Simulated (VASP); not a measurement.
Given:

```xyz
4
Lattice="2.1504 -3.7247 0.0000 2.1504 3.7247 0.0000 0.0000 0.0000 7.0130" Properties=species:S:1:pos:R:3 pbc="T T T"
Cd     2.1504    -1.2416     3.5063
Cd     2.1504     1.2416     7.0128
Se     2.1504    -1.2416     6.1436
Se     2.1504     1.2416     2.6371
```

Computed with PBEsol GGA, VASP's PBE PAW potentials (set 64) (plane waves; VASP 6.6.1). Run with 480 eV cut-off, 12×12×6 Γ-centred mesh, Gaussian smearing of 0.050 eV, potentials Cd Se.

Each row applies one change to this cell, which was relaxed at other settings and keeps the small stress of the first row; at a fixed cut-off the stress holds a Pulay part, so it need not integrate to ΔE exactly. Stress is in GPa, positive when the cell is compressed; gaps are those on the k-mesh, and 0.00 means metallic.

```csv
change,ΔE (meV/atom),σxx,σyy,σzz,"largest shear component, with its sign (GPa)",gap (eV)
none,0.0,0.40,0.40,0.42,0.00,0.55
biaxial strain of +0.5 % in the xy plane with the ions relaxed,-0.2,-0.21,-0.21,0.07,0.00,0.53
biaxial strain of -0.5 % in the xy plane with the ions relaxed,1.3,1.00,1.00,0.86,0.00,0.56
biaxial strain of +1.0 % in the xy plane with the ions relaxed,0.6,-0.77,-0.77,-0.29,0.00,0.52
biaxial strain of -1.0 % in the xy plane with the ions relaxed,(withheld),(withheld),(withheld),(withheld),(withheld),(withheld)
biaxial strain of +1.5 % in the xy plane with the ions relaxed,2.4,-1.32,-1.32,-0.62,0.00,0.49
biaxial strain of -1.5 % in the xy plane with the ions relaxed,7.1,2.31,2.31,1.78,0.00,0.58
biaxial strain of +2.0 % in the xy plane with the ions relaxed,(withheld),(withheld),(withheld),(withheld),(withheld),(withheld)
biaxial strain of -2.0 % in the xy plane with the ions relaxed,11.7,3.01,3.01,2.26,0.00,0.58
biaxial strain of +2.5 % in the xy plane with the ions relaxed,8.8,-2.32,-2.32,-1.24,0.00,0.43
biaxial strain of -2.5 % in the xy plane with the ions relaxed,17.5,3.73,3.73,2.79,0.00,0.59
biaxial strain of +3.0 % in the xy plane with the ions relaxed,13.4,-2.80,-2.80,-1.50,0.00,0.40
biaxial strain of -3.0 % in the xy plane with the ions relaxed,24.6,4.48,4.48,3.37,0.00,0.60
```

Question: Fill in the missing entries.

Answer: 
- biaxial strain of +2.0 % in the xy plane with the ions relaxed, ΔE (meV/atom): 5.2
- biaxial strain of +2.0 % in the xy plane with the ions relaxed, σxx: -1.84
- biaxial strain of +2.0 % in the xy plane with the ions relaxed, σyy: -1.84
- biaxial strain of +2.0 % in the xy plane with the ions relaxed, σzz: -0.92
- biaxial strain of +2.0 % in the xy plane with the ions relaxed, largest shear component, with its sign (GPa): 0.00
- biaxial strain of +2.0 % in the xy plane with the ions relaxed, gap (eV): 0.46
- biaxial strain of -1.0 % in the xy plane with the ions relaxed, ΔE (meV/atom): 3.6
- biaxial strain of -1.0 % in the xy plane with the ions relaxed, σxx: 1.64
- biaxial strain of -1.0 % in the xy plane with the ions relaxed, σyy: 1.64
- biaxial strain of -1.0 % in the xy plane with the ions relaxed, σzz: 1.30
- biaxial strain of -1.0 % in the xy plane with the ions relaxed, largest shear component, with its sign (GPa): 0.00
- biaxial strain of -1.0 % in the xy plane with the ions relaxed, gap (eV): 0.57

Failed runs are left out, and for metals the shear rows, which the mesh's noise covers.

The compound is CdSe in the wurtzite structure.
